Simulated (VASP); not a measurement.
Consider the following.

```
CELL_PARAMETERS angstrom
      0.00000     2.44836     2.44836
      2.44836     0.00000     2.44836
      2.44836     2.44836     0.00000
ATOMIC_POSITIONS crystal
  Y  0.98833 0.00954 0.99768
  N  0.51167 0.49046 0.50232
```

Computed with revPBE GGA, VASP's PBE PAW potentials (set 64) (plane waves; VASP). Numerical set-up: 400 eV cut-off, 12×12×12 Γ-centred mesh, Fermi-Dirac smearing of 0.10 eV, potentials Y_sv N.

Q: Estimate the energy per atom (σ→0), largest force.

A: 
```json
{
  "energy per atom (σ→0)": "-8.761 eV/atom",
  "largest_force": "0.148 eV/Å"
}
```

Total energies compare only between runs with the same potentials, cut-off and functional.

The structure comes from a computed database's YN entry; how it stands against other phases isn't given here. The cell was not relaxed at this level, atoms are displaced from their ideal sites.
